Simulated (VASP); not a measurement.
Calculation: AM05 GGA, VASP's PBE PAW potentials (set 64) (plane waves; VASP).

Input for VASP

File KPOINTS:
```
Regular mesh
0
gamma
 7 7 7
```

File POSCAR:
```
PbSe
1
    0.0000000000     3.0600000000     3.0600000000
    3.0600000000     0.0000000000     3.0600000000
    3.0600000000     3.0600000000     0.0000000000
Pb Se
1 1
Direct
  0.0000000000   0.0000000000   0.0000000000
  0.5000000000   0.5000000000   0.5000000000
```

### INCAR
```
SYSTEM = PbSe
PREC = Accurate
ENCUT = 520
EDIFF = 1E-6
NELM = 100
ALGO = Normal
LREAL = .FALSE.
LASPH = .TRUE.
ISMEAR = 0
SIGMA = 0.05
GGA = AM
LMAXMIX = 4
LWAVE = .FALSE.
LCHARG = .FALSE.
IBRION = 2
ISIF = 3
NSW = 60
EDIFFG = -0.01
```

POTCAR, in this order: Pb_d Se (PBE.64 set). Program: vasp_std.

The resulting files:

File OUTCAR:
```
 ion  position               nearest neighbor table
   1  0.000  0.000  0.000-   2 3.06   2 3.06   2 3.06   2 3.06   2 3.06   2 3.06
   2  0.500  0.500  0.500-   1 3.06   1 3.06   1 3.06   1 3.06   1 3.06   1 3.06
  LATTYP: Found a face centered cubic cell.
 ALAT       =     6.1200000000
 Subroutine PRICEL returns:
 Original cell was already a primitive cell.
 Subroutine GETGRP returns: Found 48 space group operations
The static configuration has the point symmetry O_h .
The dynamic configuration has the point symmetry O_h .
 Subroutine INISYM returns: Found 48 space group operations
 Subroutine IBZKPT returns following result:
 Found     20 irreducible k-points:

 Following reciprocal coordinates:
            Coordinates               Weight
  0.000000  0.000000  0.000000      1.000000
  0.142857  0.000000  0.000000      8.000000
  0.285714  0.000000  0.000000      8.000000
  0.428571  0.000000  0.000000      8.000000
  0.142857  0.142857  0.000000      6.000000
  0.285714  0.142857  0.000000     24.000000
  0.428571  0.142857  0.000000     24.000000
 -0.428571  0.142857  0.000000     24.000000
 -0.285714  0.142857  0.000000     24.000000
...
```

**OSZICAR**
```
       N       E                     dE             d eps       ncg     rms          rms(c)
DAV:   1     0.157972048881E+03    0.15797E+03   -0.95537E+03   560   0.144E+03
DAV:   2     0.361808697969E+01   -0.15435E+03   -0.15144E+03   596   0.351E+02
DAV:   3    -0.834538049301E+01   -0.11963E+02   -0.11847E+02   728   0.104E+02
DAV:   4    -0.860431829248E+01   -0.25894E+00   -0.25886E+00   608   0.187E+01
DAV:   5    -0.861365919463E+01   -0.93409E-02   -0.93408E-02   766   0.348E+00    0.268E+00
DAV:   6    -0.835202401932E+01    0.26164E+00   -0.69398E-01   802   0.657E+00    0.151E+00
DAV:   7    -0.834734304996E+01    0.46810E-02   -0.11470E-01   618   0.190E+00    0.815E-01
DAV:   8    -0.835024308989E+01   -0.29000E-02   -0.12786E-02   602   0.148E+00    0.140E-01
DAV:   9    -0.834990995834E+01    0.33313E-03   -0.24663E-03   846   0.581E-01    0.483E-02
DAV:  10    -0.834999769246E+01   -0.87734E-04   -0.22010E-04   590   0.104E-01    0.192E-02
DAV:  11    -0.835001006833E+01   -0.12376E-04   -0.85390E-05   646   0.101E-01    0.564E-03
DAV:  12    -0.835001087834E+01   -0.81001E-06   -0.50908E-06   710   0.191E-02
   1 F= -.83500109E+01 E0= -.83500109E+01  d E =-.835001E+01
```

### OUTCAR
```
------------------------ aborting loop because EDIFF is reached ----------------------------------------
  FORCE on cell =-STRESS in cart. coord.  units (eV):
  Direction    XX          YY          ZZ          XY          YZ          ZX
  --------------------------------------------------------------------------------------
  Total        0.0034740      0.0034740      0.0034740      0.0000000      0.0000000      0.0000000
  in kB        0.0971296      0.0971296      0.0971296      0.0000000      0.0000000      0.0000000
  external PRESSURE =       0.0971296 kB  Pullay stress =       0.0000000 kB
  volume of cell :       57.31
      direct lattice vectors                 reciprocal lattice vectors
     0.000000000  3.060000000  3.060000000    -0.163398693  0.163398693  0.163398693
     3.060000000  0.000000000  3.060000000     0.163398693 -0.163398693  0.163398693
     3.060000000  3.060000000  0.000000000     0.163398693  0.163398693 -0.163398693
  FREE ENERGIE OF THE ION-ELECTRON SYSTEM (eV)
  ---------------------------------------------------
  free  energy   TOTEN  =        -8.3500108783 eV

  energy  without entropy=       -8.3500108783  energy(sigma->0) =       -8.35001088

 reached required accuracy - stopping structural energy minimisation
```
(Selected blocks of OUTCAR.)

The compound is PbSe in the rock salt structure. The relaxation of cell and ions stopped at its first step, since the starting cell already met the convergence criterion at this level.
